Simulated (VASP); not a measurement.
A 62-atom supercell of InP (zinc blende) holds In vacancy with a neighbouring P vacancy in charge state -2. It is relaxed twice, with the total moment held at 0 and at 2 μB. Method: PBE GGA, VASP's PBE PAW potentials (set 64) (plane waves; VASP 6.6.1). Settings: PREC = Normal, LREAL = Auto, ISYM = 0, NELECT = 250.0, EDIFF = 1E-5, 400 eV cut-off, 1×1×1 Γ-centred mesh, Gaussian smearing of 0.050 eV, potentials In P.

The cell is charged, with a uniform compensating background. The supercell is sampled at Γ alone, which is coarse: total energies, pressure and levels can be off, energies of defects by several tenths of an eV.

**Question.** Which spin state lies lower, and by how much?

**Answer.** The state with 0 μB lies lower, by 0.62 eV.

The cell is a supercell with a defect, built from InP (zinc blende).
